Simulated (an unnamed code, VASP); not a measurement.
**SiC (honeycomb SiC, 2 layers, AB' stacking): VASP beside the unnamed code**

One calculation is typed for both programs; each brings its own data sets. How far apart do they land? Of the first pair: The structure shown is the start of the unnamed-code relaxation below; VASP solves that cell, so the two are compared at the walk's first step.

Method: plane waves, with VASP 6.6.1 beside it; PBE with D3(BJ), in the unnamed code.

## Step 1: The starting structure

The cell holds 4 atoms: 2 C and 2 Si. Its edges and angles: a = 3.100 Å, b = 3.100 Å, c = 20.300 Å, α = 90.0°, β = 90.0°, γ = 120.0°. Vacuum lies along c.

Structure file:

```cif
data_structure
_symmetry_space_group_name_H-M 'P 1'
_symmetry_Int_Tables_number 1
_cell_length_a 3.1000
_cell_length_b 3.1000
_cell_length_c 20.3000
_cell_angle_alpha 90.000
_cell_angle_beta 90.000
_cell_angle_gamma 120.000
_cell_volume 168.95
loop_
_atom_site_label
_atom_site_type_symbol
_atom_site_fract_x
_atom_site_fract_y
_atom_site_fract_z
_atom_site_occupancy
C1 C 0.66667 0.33333 0.41872 1
C2 C 0.66667 0.33333 0.58128 1
Si3 Si 0.33333 0.66667 0.41872 1
Si4 Si 0.00000 0.00000 0.58128 1
```

## Step 2: unnamed code: relaxation, PBE with D3(BJ)

The unnamed code runs on its default PAW (the set named soft_2) files.

The two programs are compared at the cell with which this relaxation starts, whose forces are those of its first step.

File input.yaml:

```yaml
crystal:
  lattice:
    - [3.1, 0.0, 0.0]
    - [-1.55, 2.6846787517, 0.0]
    - [0.0, 0.0, 20.3]
  atoms:
    - { symbol: C, position: [0.6666666667, 0.3333333333, 0.4187192118] }
    - { symbol: Si, position: [0.3333333333, 0.6666666667, 0.4187192118] }
    - { symbol: C, position: [0.6666666667, 0.3333333333, 0.5812807882] }
    - { symbol: Si, position: [0.0, 0.0, 0.5812807882] }
kpoints:
  mp_grid: { grid: [12, 12, 1] }
hamiltonian:
  xc: pbe
  dispersion: d3bj
scf:
  occupations: { method: fermi_dirac, width: 0.05 }
  convergence: { dr2_threshold: 1.0e-08 }
efield:
  axis: 3
  dipole_correction: true
  ramp_position: 0.97
  ramp_width: 0.04
relax:
  f_tol: 0.01
  cell: { fix: [c, alpha, beta] }
output:
  write_potential: true
  write_density: true
  volumetric_format: npy
```

The run is started by

```bash
dft run input.yaml --threads 2 --pin off --max-ram 4096MiB --backend cpu --events-out ev --progress --plain --runs-dir out
```

Numbers of over 12 decimals in the logs are rounded to 6 here.

Log:

```text
Warning: relax.cell: scf.convergence.dr2_threshold = 1e-8 eV is looser than the 4e-10 eV advised for a relaxation that steers and ends on the stress (1e-10 eV for each atom of the cell: 4). What an SCF threshold leaves in a stress goes as its square root, and in the free energy as the threshold itself, and one threshold admits the most on a small cell: [figures from the program's tests cut] Set scf.convergence.dr2_threshold to 4e-10 eV or tighter. The threshold is an SCF's pass mark: one that does not reach it within its budget of iterations ends unconverged, or closes short of it on a stop that the run arms, and scf.convergence.dr2_threshold's page says what that costs each kind of run
Engine: dft, x86_64-unknown-linux-gnu
Pseudopotentials: kind: paw
Pseudopotential: C, paw, valence charge 4, recommended cutoff 420 eV (normal), C.paw
Pseudopotential: Si, paw, valence charge 4, recommended cutoff 420 eV (normal), Si.paw
Functional definition: PBE
  parameter kappa = 0.804
  parameter beta = 0.066725
  exchange = pbe_x(kappa = kappa, mu = beta*pi^2/3)
  correlation = pbe_c(beta = beta)
Crystal: 4 atoms, lattice volume = 168.947 Å³
Basis set: ecut = 420 eV, 3319 PW (Γ), exchange–correlation on 48×48×288 points (8 copies of the dense FFT grid, shifted against one another)
Bands: 12, of which v1, the nominal top of the filled ones, is band 8 counted from 1 (7 counted from 0)
Symmetry: 6 space group operations
k-points: 19 of 144 (time reversal used)
Non-local potential: C, projectors of the file, l = 0: 2, l = 1: 2, l = 2: 1
Non-local potential: Si, projectors of the file, l = 0: 2, l = 1: 2, l = 2: 2
PAW form: soft (Blöchl's): semilocal exchange-correlation on the pseudo side does not see the compensation charge
PAW one-centre angular grid: C, 110 points (default); XC on 64 Gauss nodes
PAW one-centre angular grid: Si, 110 points (default); XC on 64 Gauss nodes
Initial density: superposition of atomic densities (neutral atoms: chi_scale 0, normalization atom), corrected by the library's trained network
Initial wavefunctions: pseudopotential atomic-orbital guess
Functional: x = pbe(κ = 0.804, μ = 0.219515), c = pbe(β = 0.066725)
SCF iter   1: F=—  HF=-1772.811289 eV  |F-HF|=—  |Δ(HF+E_count)|=         —  Δρ=2.04e-3  dr2=2.38e-2  ethr=1.77e-3  p=0.000 e·Å  D=7.50e-5 V/Å  ΔV_dip=-0.00 eV  dr2_dipole=7.97e-9  V_vac-E_F(+/−)=4.22/4.22 eV  ⟨swp⟩=8.4  Hψ=1964  notcnv=0
efield: sawtooth ramp at fractional position 0.9700 (set: `efield.ramp_position`, or a place that a band, a saddle search or an elastic batch's reference lends), width 0.0400; the density the first Hamiltonian is built on has a dipole p = 0.000 e·Å; the dipole correction subtracts the counter field D = 7.50e-5 V/Å, which shifts the + side's vacuum level by -0.00 eV against the − side's; the planar-averaged density in the ramp window peaks in size at 1.0e-5 e/Å³
preconditioner: auto → none  [insulator: Δε(μ)=1.049 eV  Ē_g=10.072 eV  σ=0.050 eV  W_gap=1.00  n_scr=10 (ndim 8)  ℏωp=11.4 eV  f_vac=0.619  D(μ)=0.00/eV (n_scr^D=0)  ε∞_Penn≈2.3]
SCF iter   2: F=—  HF=-1772.809427 eV  |F-HF|=—  |Δ(HF+E_count)|=   1.86e-3  Δρ=1.23e-3  dr2=9.73e-3  ethr=1.49e-4  p=0.000 e·Å  D=9.65e-6 V/Å  ΔV_dip=-0.00 eV  dr2_dipole=1.06e-11  V_vac-E_F(+/−)=4.28/4.28 eV  ⟨swp⟩=2.9  Hψ=574  notcnv=0
SCF iter   3: F=—  HF=-1772.807758 eV  |F-HF|=—  |Δ(HF+E_count)|=   1.67e-3  Δρ=5.95e-4  dr2=1.35e-3  ethr=6.08e-5  p=0.000 e·Å  D=9.90e-6 V/Å  ΔV_dip=-0.00 eV  dr2_dipole=6.32e-13  V_vac-E_F(+/−)=4.12/4.12 eV  ⟨swp⟩=2.0  Hψ=390  notcnv=0
SCF iter   4: F=—  HF=-1772.807959 eV  |F-HF|=—  |Δ(HF+E_count)|=   2.02e-4  Δρ=2.13e-4  dr2=1.17e-4  ethr=8.41e-6  p=0.000 e·Å  D=1.60e-5 V/Å  ΔV_dip=-0.00 eV  dr2_dipole=9.19e-10  V_vac-E_F(+/−)=4.10/4.10 eV  ⟨swp⟩=2.4  Hψ=393  notcnv=0
SCF iter   5: F=—  HF=-1772.808034 eV  |F-HF|=—  |Δ(HF+E_count)|=   7.48e-5  Δρ=7.37e-5  dr2=9.43e-6  ethr=7.33e-7  p=-0.000 e·Å  D=-1.33e-5 V/Å  ΔV_dip=0.00 eV  dr2_dipole=1.98e-9  V_vac-E_F(+/−)=4.08/4.08 eV  ⟨swp⟩=2.7  Hψ=387  notcnv=0
SCF iter   6: F=—  HF=-1772.808055 eV  |F-HF|=—  |Δ(HF+E_count)|=   2.11e-5  Δρ=1.53e-5  dr2=3.42e-7  ethr=5.90e-8  p=0.000 e·Å  D=1.76e-5 V/Å  ΔV_dip=-0.00 eV  dr2_dipole=2.77e-9  V_vac-E_F(+/−)=4.08/4.08 eV  ⟨swp⟩=2.1  Hψ=352  notcnv=0
SCF iter   7: F=—  HF=-1772.808056 eV  |F-HF|=—  |Δ(HF+E_count)|=   2.44e-7  Δρ=3.48e-6  dr2=5.15e-8  ethr=2.14e-9  p=-0.000 e·Å  D=-3.82e-5 V/Å  ΔV_dip=0.00 eV  dr2_dipole=1.43e-8  V_vac-E_F(+/−)=4.08/4.08 eV  ⟨swp⟩=2.0  Hψ=378  notcnv=0
[...]
SCF iter   6: F=—  HF=-1772.921441 eV  |F-HF|=—  |Δ(HF+E_count)|=   3.16e-5  Δρ=9.14e-6  dr2=1.62e-7  ethr=4.73e-8  p=-0.000 e·Å  D=-2.77e-6 V/Å  ΔV_dip=0.00 eV  dr2_dipole=4.70e-11  V_vac-E_F(+/−)=3.96/3.96 eV  ⟨swp⟩=2.0  Hψ=349  notcnv=0
SCF iter   7: F=—  HF=-1772.921441 eV  |F-HF|=—  |Δ(HF+E_count)|=  6.65e-10  Δρ=2.69e-6  dr2=1.12e-8  ethr=1.01e-9  p=0.000 e·Å  D=7.09e-6 V/Å  ΔV_dip=-0.00 eV  dr2_dipole=4.04e-10  V_vac-E_F(+/−)=3.96/3.96 eV  ⟨swp⟩=2.3  Hψ=376  notcnv=0
SCF iter   8: F=-1772.921441 eV  HF=-1772.921441 eV  |F-HF|=5.23e-9  |Δ(HF+E_count)|=   1.83e-9  Δρ=7.10e-7  dr2=4.30e-9  ethr=6.25e-11  p=-0.000 e·Å  D=-1.45e-5 V/Å  ΔV_dip=0.00 eV  dr2_dipole=1.62e-9  V_vac-E_F(+/−)=3.96/3.96 eV  ⟨swp⟩=9.0  Hψ=1447  notcnv=0
SCF 4 converged in 8 iterations: F = -1772.921441 eV  dr2 = 4.30e-9
relax step   4: F+E_penalty+E_count = -1772.92144141 eV  Δ(F+E_penalty+E_count) = -1.804e-3 eV  max|allowed force component| = 3.116e-3 eV/Å  Δτ_max = 0.0389 Å  P = -0.008 GPa  Ω = 167.752 Å³  energy of the carried Pulay correction = +4.914e-4 eV  fix = [c, alpha, beta]  reactions: c +0.013 GPa  (8 SCF iters, accepted)
Initial wavefunctions: pseudopotential atomic-orbital guess (no wavefunctions were taken with the density)
iter 1 solved again at ethr=1.67e-6 eV; its pass at ethr=3.10e-3 eV (dr2=2.68e-4 eV) is discarded
SCF iter   1: F=—  HF=-1772.920957 eV  |F-HF|=—  |Δ(HF+E_count)|=         —  Δρ=1.56e-5  dr2=7.15e-8  ethr=1.67e-6  p=-0.000 e·Å  D=-1.45e-5 V/Å  ΔV_dip=0.00 eV  dr2_dipole=1.42e-9  V_vac-E_F(+/−)=3.96/3.96 eV  ⟨swp⟩=3.1  Hψ=2567  notcnv=0
efield: sawtooth ramp at fractional position 0.9700 (set: `efield.ramp_position`, or a place that a band, a saddle search or an elastic batch's reference lends), width 0.0400; the density the first Hamiltonian is built on has a dipole p = -0.000 e·Å; the dipole correction subtracts the counter field D = -1.45e-5 V/Å, which shifts the + side's vacuum level by +0.00 eV against the − side's; the planar-averaged density in the ramp window peaks in size at 7.7e-8 e/Å³
eigensolver tolerance schedule: the retry pair's looser diagonalisation over-reported the residual by 3743.79 of it (diagonalisation noise at an unbounded share of the residual, at the tolerance the schedule requests for it); recorded, not acted on — ethr = c·dr2/N_el stays at c = 1.0e-1
preconditioner: auto → none  [insulator: Δε(μ)=1.754 eV  Ē_g=10.111 eV  σ=0.050 eV  W_gap=1.00  n_scr=10 (ndim 8)  ℏωp=11.5 eV  f_vac=0.592  D(μ)=0.00/eV (n_scr^D=0)  ε∞_Penn≈2.3]
SCF iter   2: F=—  HF=-1772.920986 eV  |F-HF|=—  |Δ(HF+E_count)|=   2.89e-5  Δρ=7.83e-6  dr2=2.65e-8  ethr=4.47e-10  p=0.000 e·Å  D=1.32e-5 V/Å  ΔV_dip=-0.00 eV  dr2_dipole=1.48e-9  V_vac-E_F(+/−)=3.96/3.96 eV  ⟨swp⟩=3.6  Hψ=544  notcnv=0
SCF iter   3: F=-1772.920986 eV  HF=-1772.920986 eV  |F-HF|=6.70e-9  |Δ(HF+E_count)|=   3.11e-8  Δρ=4.14e-6  dr2=8.67e-9  ethr=6.25e-11  p=-0.000 e·Å  D=-1.36e-5 V/Å  ΔV_dip=0.00 eV  dr2_dipole=1.41e-9  V_vac-E_F(+/−)=3.96/3.96 eV  ⟨swp⟩=12.2  Hψ=1855  notcnv=0
SCF 5 converged in 3 iterations: F = -1772.920986 eV  dr2 = 8.67e-9
relax step   5: F+E_penalty+E_count = -1772.92098571 eV  Δ(F+E_penalty+E_count) = +4.557e-4 eV  max|allowed force component| = 3.153e-3 eV/Å  Δτ_max = 0.0000 Å  P = -0.013 GPa  Ω = 167.752 Å³  fix = [c, alpha, beta]  reactions: c +0.012 GPa  stress off target by 2.48e-2 GPa on what of the cell is left free  SCF on the basis re-selected at this cell (its energy is not comparable with the rows above)  (3 SCF iters)
basis re-selected at this cell: Δ(F+E_penalty+E_count) = +4.557e-4 eV, ΔP = -0.004 GPa vs the last step (what re-selecting the basis moved, of the pressure what is left beyond the Pulay correction that the steps carried, after the strain that the cell walked since its last selection, with what the two solves' SCF thresholds leave and, on support functions, any second-order correction that the steps lacked; it is no m [...]
WARN: The output density's exchange-correlation potential varies sharply where the density is thin. Do not read a vacuum level from v_tot or v_xc, or from such a field of the output density. On a cell that repeats whose density bears no net charge and no dipole along the vacuum's axis use v_es (v_loc + v_h of the components); under efield.dipole_correction with no amplitude use v_es + v_field, which holds any externa [...]
SCF converged after 3 iterations
Free energy (F): -1772.920986 eV
Harris-Foulkes:  -1772.920986 eV  (|F-HF|=6.70e-9)
Internal energy: -1772.920986 eV  (E = F + TS)
E sigma→0 (E₀):  -1772.920986 eV
Fermi energy:    -0.345493 eV
Dipole field:    D = 0.000042 V/Å  (p = 0.000039 e·Å, saw-weighted, corrected)
Work function:   Φ+ = 3.9598 eV   Φ− = 3.9606 eV
Levels:          The Fermi level and band energies are counted from a zero that moves with the ramp; work functions are not
--- Per-component energies (eV) ---
  E_band       = -113.179852
  E_kinetic    = 263.696168
  E_local      = -4537.100568  (includes V_loc(G=0)·N_el)
  E_nonlocal   = 105.605704
  E_hartree    = 2143.091839
  E_xc         = -207.152610
  E_vxc        = -213.253620  (∫ρ·V_xc dr)
  E_paw        = -1224.130879  (= ΣΔE_a)
  E_vpaw       = -18.313416  (= ΣTr[D̂ρ^β])
  E_aug_tail   = 0.000028  (compensation charges beyond the density's cutoff)
  E_efield     = 0.000000  (sawtooth field / dipole correction)
  E_vefield    = -0.000135  (∫n·V_field dr)
  E_ewald      = 1683.718020
  E_disp       = -0.648687  (pairwise vdW)
  E_smearing   = -0.000000  (= −TS)
  E_closure    = -0.000000  (closes the sum)
  Σ components = -1772.920986   (vs F -1772.920986, Δ=0.00e0)
--- Forces (eV/Å), atoms counted from 1 ---
  atom   1  C      0.00000000     0.00000000    -0.00318312
  atom   2  Si     0.00000000    -0.00000000    -0.00140642
  atom   3  C      0.00000000    -0.00000000     0.00301692
  atom   4  Si     0.00000000     0.00000000     0.00145028
  max |Σ_I F_I| component: 1.22e-4 eV/Å
--- Stress (GPa, compression-positive) ---
       -0.024822       0.000000       0.000000
        0.000000      -0.024822       0.000000
        0.000000       0.000000       0.011815
  P = ⅓ Tr σ = -0.0126 GPa (-0.126 kbar)
--- Band table (eV; the first three rows and the last of 19) ---
  k-point 0: bands = [... 4 lower, -2.7907, -2.7907, -2.7697, -2.7697, 1.3522, 2.5387, 3.4731, 4.1635]
  k-point 1: bands = [... 4 lower, -3.2988, -3.2622, -2.9281, -2.9047, 1.5551, 2.7051, 3.6188, 4.3431]
  k-point 2: bands = [... 4 lower, -4.4710, -4.2861, -3.2684, -3.2395, 2.0031, 3.0737, 3.9746, 4.4394]
  k-point 18: bands = [... 4 lower, -7.1339, -7.1337, -1.7059, -1.2107, 1.0360, 1.0361, 5.1032, 5.1032]
--- Relaxed structure (4 steps of the walk, 4 accepted, 1 SCFs on fresh bases) ---
  F+E_penalty+E_count = -1772.92098571 eV   max|allowed force component| = 3.153e-3 eV/Å   (the final SCF, on the basis selected at the relaxed cell)
  cell:  # Å, volume = 167.7519 Å³
    - [3.089018, -8.128386979227414e-19, 0]
    - [-1.544509, 2.675168, 0]
    - [0, 0, 20.3]
  atoms:
    - { symbol: C, position: [0.666667, 0.333333, 0.404300] }
    - { symbol: Si, position: [0.333333, 0.666667, 0.404561] }
    - { symbol: C, position: [0.666667, 0.333333, 0.595700] }
    - { symbol: Si, position: [-2.5519192723192604e-17, -1.8503717076008884e-17, 0.595439] }
```

It took 4.1 s on 2 threads of AMD EPYC 9R45 (Zen 5), shared host; peak memory 0.46 GiB.

(Part 1 of 2 ends here.)

[Lines on the potential files, build, host, timing and source positions are cut from VASP's logs without a mark.]

[Logs are printed without paths, hosts, clocks, repeated set-up lines and the standing remarks that a program may print on its own settings, such as how far it seeks lower states.]

[Hosts, paths, dates, database ids (printed as entryN), source tags and the programs' standing remarks are cut or masked in the printed files.]

[VASP runs that did not converge can be left out without a line of their own.]
